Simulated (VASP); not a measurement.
# Y3GaC (R-3c) in VASP: single point with PBEsol

Aim: the single point of Y3GaC with PBEsol.

All numbers are computed with VASP 6.6.1; they aren't measurements. Logs are shortened: lines on timing, memory, paths and dates and some standing lists are left out, and cuts for length are marked.

## Step 1: The cell of the first run

It takes space group R-3c (No. 167, trigonal). The conventional cell has a = 6.783 Å, b = 6.783 Å, c = 16.609 Å, α = 90.00°, β = 90.00°, γ = 120.00°. Y (site symmetry 2) has 2 C at 2.42 Å and 1 Ga at 3.07 Å within 3.2 Å. Within 4.2 Å of Ga (site symmetry 32) lie 12 Y at 3.07 to 3.71 Å and 8 C at 4.15 Å. Within 3.2 Å of C (site symmetry -3) lie 6 Y at 2.42 Å.

## Step 2: Single point, PBEsol

File INCAR:

```
  PREC = Accurate
  ENCUT = 520
  EDIFF = 1E-7
  ISMEAR = 0
  SIGMA = 0.1
  LREAL = F
  LASPH = T
  NELM = 60
  ALGO = Normal
  ISIF = 2
  LWAVE = F
  LCHARG = F
  GGA = PS
  NBANDS = 61
```

File KPOINTS:

```
regular mesh
0
Gamma
  6 6 6
```

File POSCAR:

```
Y3GaC
1.0
    3.3913310244      1.9579858799      5.5361912499
   -3.3913310244      1.9579858799      5.5361912499
    0.0000000000     -3.9159717597      5.5361912499
Y Ga C
6 2 2
Direct
    0.7026501797      0.7973498203      0.2500000000
    0.7973498203      0.2500000000      0.7026501797
    0.2973498203      0.2026501797      0.7500000000
    0.7500000000      0.2973498203      0.2026501797
    0.2026501797      0.7500000000      0.2973498203
    0.2500000000      0.7026501797      0.7973498203
    0.2500000000      0.2500000000      0.2500000000
    0.7500000000      0.7500000000      0.7500000000
    0.0000000000      0.0000000000      0.0000000000
    0.5000000000      0.5000000000      0.5000000000
```

Potentials or basis: VASP PAW PBE potentials, release 64 (Y_sv, Ga_d, C).

Run with:

```sh
> cat potpaw_PBE.64/Y_sv/POTCAR potpaw_PBE.64/Ga_d/POTCAR potpaw_PBE.64/C/POTCAR > POTCAR
> mpirun -np 1 vasp_std > vasp.out
```

OUTCAR:

```text
PREC = Accurate
   ENCUT = 520
   EDIFF = 1E-7
   ISMEAR = 0
   LREAL = F
   LASPH = T
   NELM = 60
   ISIF = 2
   GGA = PS

 ion  position               nearest neighbor table
   1  0.703  0.797  0.250-   9 2.42  10 2.42   7 3.07   8 3.41   8 3.41   5 3.41   4 3.41   4 3.41
                             5 3.41   6 3.44   2 3.44   6 3.44   2 3.44
   2  0.797  0.250  0.703-  10 2.42   9 2.42   7 3.07   4 3.41   4 3.41   8 3.41   3 3.41   8 3.41
                             3 3.41   6 3.44   6 3.44   1 3.44   1 3.44
   3  0.297  0.203  0.750-   9 2.42  10 2.42   8 3.07   7 3.41   7 3.41   6 3.41   2 3.41   6 3.41
                             2 3.41   5 3.44   4 3.44   5 3.44   4 3.44
   4  0.750  0.297  0.203-   9 2.42  10 2.42   8 3.07   2 3.41   2 3.41   1 3.41   7 3.41   1 3.41
                             7 3.41   5 3.44   5 3.44   3 3.44   3 3.44
   5  0.203  0.750  0.297-  10 2.42   9 2.42   8 3.07   6 3.41   6 3.41   7 3.41   1 3.41   1 3.41
                             7 3.41   4 3.44   4 3.44   3 3.44   3 3.44
   6  0.250  0.703  0.797-   9 2.42  10 2.42   7 3.07   5 3.41   5 3.41   3 3.41   8 3.41   8 3.41
                             3 3.41   2 3.44   2 3.44   1 3.44   1 3.44
   7  0.250  0.250  0.250-   1 3.07   2 3.07   6 3.07   3 3.41   3 3.41   5 3.41   4 3.41   5 3.41
                             4 3.41
   8  0.750  0.750  0.750-   3 3.07   4 3.07   5 3.07   1 3.41   1 3.41   6 3.41   2 3.41   2 3.41
                             6 3.41
   9  0.000  0.000  0.000-   4 2.42   6 2.42   5 2.42   2 2.42   3 2.42   1 2.42
  10  0.500  0.500  0.500-   2 2.42   5 2.42   4 2.42   6 2.42   3 2.42   1 2.42

  LATTYP: Found a trigonal (rhomboedric) cell.
 ALAT       =     6.7811686588
 COS(alpha) =     0.4997797497

  Lattice vectors:

 A1 = (   3.3913310244,   1.9579858799,   5.5361912499)
 A2 = (  -3.3913310244,   1.9579858799,   5.5361912499)
 A3 = (   0.0000000000,  -3.9159717597,   5.5361912499)

Analysis of symmetry for initial positions (statically):
=====================================================================
 Subroutine PRICEL returns:
 Original cell was already a primitive cell.

 Routine SETGRP: Setting up the symmetry group for a
 trigonal (rhombohedral) supercell.

 Subroutine GETGRP returns: Found 12 space group operations
 (whereof  6 operations were pure point group operations)
 out of a pool of 12 trial point group operations.

The static configuration has the point symmetry S_6 .
 The point group associated with its full space group is D_3d.

Analysis of symmetry for dynamics (positions and initial velocities):
=====================================================================
 Subroutine PRICEL returns:
 Original cell was already a primitive cell.

 Routine SETGRP: Setting up the symmetry group for a
 trigonal (rhombohedral) supercell.

 Subroutine GETGRP returns: Found 12 space group operations
 (whereof  6 operations were pure point group operations)
 out of a pool of 12 trial point group operations.

The dynamic configuration has the point symmetry S_6 .
 The point group associated with its full space group is D_3d.

 Subroutine INISYM returns: Found 12 space group operations
 (whereof  6 operations are pure point group operations),
 and found     1 'primitive' translations

----------------------------------------------------------------------------------------

                                     Primitive cell

  volume of cell :     220.5678

  direct lattice vectors                    reciprocal lattice vectors
     3.391331024  1.957985880  5.536191250     0.147434738  0.085121485  0.060209866
    -3.391331024  1.957985880  5.536191250    -0.147434738  0.085121485  0.060209866
     0.000000000 -3.915971760  5.536191250     0.000000000 -0.170242971  0.060209866

  length of vectors
     6.781168659  6.781168659  6.781168659     0.180576569  0.180576569  0.180576569

  position of ions in fractional coordinates (direct lattice)
     0.702650180  0.797349820  0.250000000
     0.797349820  0.250000000  0.702650180
     0.297349820  0.202650180  0.750000000
     0.750000000  0.297349820  0.202650180
     0.202650180  0.750000000  0.297349820
     0.250000000  0.702650180  0.797349820
     0.250000000  0.250000000  0.250000000
     0.750000000  0.750000000  0.750000000
     0.000000000  0.000000000  0.000000000
     0.500000000  0.500000000  0.500000000

  ion indices of the primitive-cell ions
   primitive index   ion index
                 1           1
                 2           2
                 3           3
                 4           4
                 5           5
                 6           6
                 7           7
                 8           8
                 9           9
                10          10

----------------------------------------------------------------------------------------

 KPOINTS: regular mesh

Automatic generation of k-mesh.
 Grid dimensions read from file:
 generate k-points for:    6    6    6

 Generating k-lattice:

  Cartesian coordinates                     Fractional coordinates (reciprocal lattice)
     0.024572456  0.014186914  0.010034978     0.166666667  0.000000000  0.000000000
    -0.024572456  0.014186914  0.010034978     0.000000000  0.166666667  0.000000000
     0.000000000 -0.028373828  0.010034978     0.000000000  0.000000000  0.166666667

  Length of vectors
     0.030096095  0.030096095  0.030096095

  Shift w.r.t. Gamma in fractional coordinates (k-lattice)
     0.000000000  0.000000000  0.000000000

 Subroutine IBZKPT returns following result:
 ===========================================

 Found     32 irreducible k-points:

 Following reciprocal coordinates:
            Coordinates               Weight
  0.000000  0.000000  0.000000      1.000000
  0.166667  0.000000  0.000000      6.000000
  0.333333  0.000000  0.000000      6.000000
  0.500000  0.000000  0.000000      3.000000
  0.166667  0.166667  0.000000      6.000000
  0.333333  0.166667  0.000000     12.000000
[... 16 lines left out ...]
  0.500000  0.500000  0.166667      6.000000
 -0.333333  0.500000  0.166667     12.000000
 [... further k-points ...]
   k-points           NKPTS =     32   k-points in BZ     NKDIM =     32   number of bands    NBANDS=     61
   number of dos      NEDOS =    301   number of ions     NIONS =     10
   total plane-waves  NPLWV = 125000
   dimension x,y,z NGX =    50 NGY =   50 NGZ =   50
   dimension x,y,z NGXF=   100 NGYF=  100 NGZF=  100
   ions per type =               6   2   2
   NGX,Y,Z   is equivalent  to a cutoff of  12.26, 12.26, 12.26 a.u.
   NGXF,Y,Z  is equivalent  to a cutoff of  24.52, 24.52, 24.52 a.u.
 SYSTEM =  unknown system
   PREC   = accura    normal or accurate (medium, high low for compatibility)
   ISTART =      0    job   : 0-new  1-cont  2-samecut
   ICHARG =      2    charge: 1-file 2-atom 10-const
   ISPIN  =      1    spin polarized calculation?
   LNONCOLLINEAR =      F non collinear calculations
   LSORBIT =      F    spin-orbit coupling
   LASPH  =      T    aspherical Exc in radial PAW
   ENCUT  =  520.0 eV  38.22 Ry    6.18 a.u.  12.61 12.61 12.61*2*pi/ulx,y,z
   NELM   =     60;   NELMIN=  2; NELMDL= -5     # of ELM steps
   EDIFF  = 0.1E-06   stopping-criterion for ELM
   LREAL  =      F    real-space projection
   EDIFFG = 0.1E-05   stopping-criterion for IOM
   NSW    =      0    number of steps for IOM
   IBRION =     -1    ionic relax: 0-MD 1-quasi-New 2-CG
   NFREE  =      0    steps in history (QN), initial steepest desc. (CG)
   ISIF   =      2    stress and relaxation
   ISYM   =      2    0-nonsym 1-usesym 2-fastsym
   POTIM  = 0.5000    time-step for ionic-motion
   TEBEG  =    0.0;   TEEND  =   0.0 temperature during run
   PSTRESS=    0.0 pullay stress
   NELECT =     100.0000    total number of electrons
   NUPDOWN=      -1.0000    fix difference up-down
   EMIN   =  10.00;   EMAX   =-10.00  energy-range for DOS
   EFERMI =   0.00;   METHOD = LEGACY
   ISMEAR =     0;   SIGMA  =   0.10  broadening in eV -4-tet -1-fermi 0-gaus
   EFERMI_NEDOS =   21; number of points for ismear=-14 and -15
   IALGO  =     38    algorithm
   IMIX   =      4    mixing-type and parameters
     AMIX     =   0.40;   BMIX     =  1.00
     AMIX_MAG =   1.60;   BMIX_MAG =  1.00
  volume/ion in A,a.u.               =      22.06       148.85
  Fermi-wavevector in a.u.,A,eV,Ry     =   1.257653  2.376619 21.520211  1.581691
  Thomas-Fermi vector in A             =   2.391301
   LORBIT       =      0    0 simple, 1 ext, 2 COOP (PROOUT), +10 PAW based schemes
   GGA     = PS    functional components
   LHFCALC =     F    Hartree Fock is set to
   AEXX    =    0.0000 exact exchange contribution
   IVDW    =     0    specifies the selected vdW correction
   LEPSILON=     F    determine dielectric tensor
   LRPA    =     F    only Hartree local field effects (RPA)
 non-spin polarized calculation
 Gauss-broadening in eV      SIGMA  =   0.10
  energy-cutoff  :      520.00
  volume of cell :      220.57
 maximum number of plane-waves:      5978
   NGX = 25   NGY = 25   NGZ = 25

 number of electron     100.0000000 magnetization

 number of electron      99.9999982 magnetization

 Free energy of the ion-electron system (eV)
  ---------------------------------------------------
  ext. energy  EPLUGINS =         0.00000000
  ---------------------------------------------------
  free energy    TOTEN  =       -72.19312084 eV

  energy without entropy =      -72.19035374  energy(sigma->0) =      -72.19173729

 E-fermi :   3.7298     XC(G=0): -10.4129

 val. band max:        3.6108377593   @ k =   0.1667   0.0000   0.0000
 cond. band min:       3.7974484588   @ k =   0.1667   0.1667   0.0000
 fundamental gap:      0.1866106995
 Fermi energy:         3.7298218707

 k-point     1 :       0.0000    0.0000    0.0000
  band No.  band energies     occupation
      1     -38.2758      2.00000
      2     -38.1929      2.00000
      3     -38.1929      2.00000
      4     -38.1864      2.00000
      5     -38.1511      2.00000
      6     -38.1511      2.00000
[... 1525 lines left out ...]
     60       6.5638      0.00000
     61       6.9598      0.00000

 [... further k-points ...]

------------------------ aborting loop because EDIFF is reached ----------------------------------------

  FORCE on cell =-STRESS in cart. coord.  units (eV):
  Direction    XX          YY          ZZ          XY          YZ          ZX
  --------------------------------------------------------------------------------------
  -------------------------------------------------------------------------------------
  Total       -0.0932531     -0.0932531     -0.0537722      0.0000000     -0.0000000      0.0000000
  in kB       -0.6773793     -0.6773793     -0.3905948      0.0000000     -0.0000000      0.0000000
  external PRESSURE =      -0.5817845 kB  Pullay stress =       0.0000000 kB

 VOLUME and BASIS-vectors are now :
 -----------------------------------------------------------------------------
  energy-cutoff  :      520.00
  volume of cell :      220.57
      direct lattice vectors                 reciprocal lattice vectors
     3.391331024  1.957985880  5.536191250     0.147434738  0.085121485  0.060209866
    -3.391331024  1.957985880  5.536191250    -0.147434738  0.085121485  0.060209866
     0.000000000 -3.915971760  5.536191250     0.000000000 -0.170242971  0.060209866

 POSITION                                       TOTAL-FORCE (eV/Angst)
 -----------------------------------------------------------------------------------
     -0.32116      1.95799      9.68833        -0.004379      0.000000     -0.000000
      1.85624     -0.70086      9.68833         0.002189      0.003792      0.000000
      0.32116     -1.95799      6.92024         0.004379      0.000000     -0.000000
      1.53509      1.25712      6.92024        -0.002189      0.003792      0.000000
     -1.85624      0.70086      6.92024        -0.002189     -0.003792      0.000000
     -1.53509     -1.25712      9.68833         0.002189     -0.003792      0.000000
      0.00000      0.00000      4.15214        -0.000000      0.000000      0.000000
      0.00000      0.00000     12.45643        -0.000000      0.000000      0.000000
      0.00000      0.00000      0.00000        -0.000000      0.000000      0.000000
      0.00000      0.00000      8.30429        -0.000000      0.000000      0.000000
 -----------------------------------------------------------------------------------
    total drift:                                0.000000      0.000000     -0.000000

  FREE ENERGIE OF THE ION-ELECTRON SYSTEM (eV)
  ---------------------------------------------------
  free  energy   TOTEN  =       -72.1931208419 eV

  energy  without entropy=      -72.1903537368  energy(sigma->0) =      -72.19173729
```

Wall time 11 min (1 thread of AMD EPYC 7R43 (Zen 3), shared host); peak memory 0.54 GiB.

What came out:

```yaml
Free_energy: -72.1931 eV
Pressure: -0.1 GPa
Largest_force: 0.004 eV/Å
Band_gap_on_the_k_mesh: zero (bands 50 and 51 overlap by 0.07 eV)
```

Forces on the atoms (eV/Å):
```
Y   -0.004  0.000  0.000
Y    0.002  0.004  0.000
Y    0.004  0.000  0.000
Y   -0.002  0.004  0.000
Y   -0.002 -0.004  0.000
Y    0.002 -0.004  0.000
Ga   0.000  0.000  0.000
Ga   0.000  0.000  0.000
C    0.000  0.000  0.000
C    0.000  0.000  0.000
```

Caveat: the PAW data sets were made with another functional, which shifts forces and pressure a little.
